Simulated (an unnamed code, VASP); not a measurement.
# Cu (S5(310) boundary in fcc Cu) in two plane-wave programs, part 2 of 2

One calculation is typed for both programs; each brings its own data sets. How far apart do they land? Of the first pair: The structure shown is the start of the unnamed-code relaxation below; VASP solves that cell, so the two are compared at the walk's first step.

VASP 6.6.1 and the unnamed code.

So far. Step 4 (Comparison): The forces differ by 8.1 meV/Å r.m.s., which is 4.6 % of the r.m.s. force of 0.177 eV/Å (both taken over all components). Step 5 (unnamed code: relaxation, PBE): This is the run of step 2 again, met here at its other cell.

### Step 6. VASP: single point, PBE, relaxed atoms in a fixed cell, pair 2

Level of this step: PBE; plane waves and PAW (Cu) (VASP).

The same cell, functional, mesh and smearing now go to VASP, with its own data sets.

The input, INCAR:

```
SYSTEM = Cu
PREC = Accurate
ENCUT = 520
EDIFF = 1E-06
NELM = 120
ISMEAR = -1
SIGMA = 0.1
LREAL = Auto
ALGO = Normal
GGA = PE
NBANDS = 212
LASPH = .TRUE.
LORBIT = 11
LWAVE = .FALSE.
LCHARG = .FALSE.
ISIF = 2
GGA_COMPAT = .FALSE.
KPAR = 4
```

The input, POSCAR:

```
Cu
1.0
    5.7157536252      0.0000000000      0.0000000000
    0.0000000000      3.6149600000      0.0000000000
    0.0000000000      0.0000000000     29.8619869625
Cu
33
Direct
    0.2000000001      0.0000000000      0.1674369494
    0.9000000001      0.5000000000      0.1865775164
    0.6000000001      0.0000000000      0.2057180834
    0.3000000001      0.5000000000      0.2248586504
    0.0000000001      0.0000000000      0.2439992174
    0.7000000001      0.5000000000      0.2631397844
    0.4003659648      0.0000000000      0.2833336003
    0.1033631950      0.5000000000      0.3024581300
    0.8077846161      0.0000000000      0.3206233340
    0.5019527386      0.5000000000      0.3408143247
    0.2084538833      0.0000000000      0.3618045317
    0.9092326077      0.5000000000      0.3798201714
    0.6053804873      0.0000000000      0.3940313823
    0.3239246849      0.5000000000      0.4314733686
    0.9983694921      0.0000000000      0.4336530511
    0.5962988014      0.0000000000      0.4721735826
    0.9021437431      0.5000000000      0.4867556921
    0.2022420774      0.0000000000      0.5058186433
    0.4956859483      0.5000000000      0.5258495987
    0.8019248110      0.0000000000      0.5457270870
    0.0991535346      0.5000000000      0.5644561526
    0.3977910986      0.0000000000      0.5838040992
    0.6965696176      0.5000000000      0.6033462546
    0.9958209116      0.0000000000      0.6227466010
    0.2939877658      0.5000000000      0.6419919293
    0.5932947076      0.0000000000      0.6614472540
    0.8906298780      0.5000000000      0.6808438799
    0.1881888736      0.0000000000      0.6999580524
    0.4887587990      0.5000000000      0.7189392349
    0.7981133320      0.0000000000      0.7402048854
    0.0927123190      0.5000000000      0.7585425623
    0.3910852668      0.0000000000      0.7748681355
    0.6833094335      0.5000000000      0.7920840853
```

The input, KPOINTS:

```
Automatic mesh
0
Gamma
4 7 1
0 0 0
```

PAW data sets: Cu (PBE family, release 64).

On the command line:

```
mpirun -np 4 vasp_std
```

The log of the run:

```text
[... set-up lines as in an earlier step ...]
 entering main loop
       N       E                     dE             d eps       ncg     rms          rms(c)
DAV:   1     0.391941298221E+04    0.39194E+04   -0.15312E+05  5104   0.269E+03
DAV:   2     0.578470133014E+03   -0.33409E+04   -0.32489E+04  5088   0.601E+02
DAV:   3    -0.926217331422E+02   -0.67109E+03   -0.62682E+03  5088   0.282E+02
DAV:   4    -0.144007055035E+03   -0.51385E+02   -0.48494E+02  5436   0.105E+02
[...]
DAV:  32    -0.118042602141E+03   -0.22703E-05   -0.39169E-07  3136   0.575E-03    0.139E-03
DAV:  33    -0.118042603214E+03   -0.10732E-05   -0.22566E-07  3160   0.434E-03    0.665E-04
DAV:  34    -0.118042603617E+03   -0.40312E-06   -0.11195E-07  3080   0.258E-03
   1 F= -.11804260E+03 E0= -.11789120E+03  d E =-.302798E+00
```

OUTCAR, selected parts (step 6):

```text
  Total       -4.7370551     -3.0390331     -0.2983130      0.0000000      0.0000000      0.1055225
  in kB      -12.3005158     -7.8913320     -0.7746170      0.0000000      0.0000000      0.2740060
  external PRESSURE =      -6.9888216 kB  Pullay stress =       0.0000000 kB

 POSITION                                       TOTAL-FORCE (eV/Angst)
 -----------------------------------------------------------------------------------
      1.14315      0.00000      5.00000        -0.109067      0.000000      0.497119
      5.14418      1.80748      5.57158         0.055179      0.000000      0.120368
      3.42945      0.00000      6.14315        -0.032471      0.000000     -0.067500
      1.71473      1.80748      6.71473         0.105892      0.000000     -0.345405
      0.00000      0.00000      7.28630         0.008108      0.000000     -0.225869
      4.00103      1.80748      7.85788        -0.040482      0.000000     -0.027200
      2.28839      0.00000      8.46090        -0.000049      0.000000      0.003358
      0.59080      1.80748      9.03200         0.000092      0.000000     -0.001537
      4.61710      0.00000      9.57445         0.006520      0.000000      0.000619
      2.86904      1.80748     10.17739         0.000821      0.000000     -0.008654
      1.19147      0.00000     10.80420        -0.002120      0.000000     -0.007115
      5.19695      1.80748     11.34219         0.000090      0.000000      0.002358
      3.46021      0.00000     11.76656        -0.003098      0.000000     -0.007687
      1.85147      1.80748     12.88465         0.004917      0.000000      0.018667
[...]
-----------------------------------------------------------------------------------
    total drift:                                0.001804     -0.000000      0.000768

  FREE ENERGIE OF THE ION-ELECTRON SYSTEM (eV)
  ---------------------------------------------------
  free  energy   TOTEN  =      -118.0426036168 eV

  energy  without entropy=     -117.7398053442  energy(sigma->0) =     -117.89120448

[... 2 parts as in an earlier step ...]

[... 1 further part left out ...]
[key lines of the parts left out:]
E-fermi :   3.2030
```

### Step 7. Side by side

What differs besides the data sets and the points named for the pairs above, as far as they apply: the data sets hold 627 valence electrons in the unnamed code (on its PAW soft_1 files) and 363 in VASP. Total energies have different zeros and are not compared.

Forces on 7 of the 33 atoms, those with the largest forces and the largest differences (eV/Å; atoms numbered as in POSCAR):

| atom | unnamed code x, y, z | VASP x, y, z |
| --- | --- | --- |
| Cu1 | -0.114, 0.000, 0.536 | -0.109, 0.000, 0.497 |
| Cu2 | 0.065, 0.000, 0.150 | 0.055, 0.000, 0.120 |
| Cu3 | -0.032, 0.000, -0.047 | -0.032, 0.000, -0.068 |
| Cu4 | 0.105, 0.000, -0.344 | 0.106, 0.000, -0.345 |
| Cu5 | 0.006, 0.000, -0.225 | 0.008, 0.000, -0.226 |
| Cu6 | -0.043, 0.000, -0.030 | -0.040, 0.000, -0.027 |
| Cu33 | 0.002, 0.000, 0.012 | 0.005, 0.000, 0.055 |

The forces differ by 8.1 meV/Å r.m.s., which is 11.6 % of the r.m.s. force of 0.069 eV/Å (both taken over all components).

### Step 8. Summary of results

| Property | Result |
| --- | --- |
| r.m.s. force difference (single point, PBE, start cell, pair 1) | 8.1 meV/Å |
| r.m.s. force difference (single point, PBE, relaxed atoms in a fixed cell, pair 2) | 8.1 meV/Å |

**Reading.** The r.m.s. force difference is 8.1 meV/Å (single point, PBE, start cell, pair 1), within the 12 meV/Å picked in this series as the mark of a large difference. The data sets hold unlike numbers of valence electrons (627 in the unnamed code and 363 in VASP), so part of the differences may come from the potentials. Such differences can come from data sets, numerical settings and the points named under the comparisons, not from the functional's error against experiment.

[Lines on the potential files, build, host, timing and source positions are cut from VASP's logs without a mark.]

[Logs are printed without paths, hosts, clocks, repeated set-up lines and the standing remarks that a program may print on its own settings, such as how far it seeks lower states.]

[Hosts, paths, dates, database ids (printed as entryN), source tags and the programs' standing remarks are cut or masked in the printed files.]

[VASP runs that did not converge can be left out without a line of their own.]
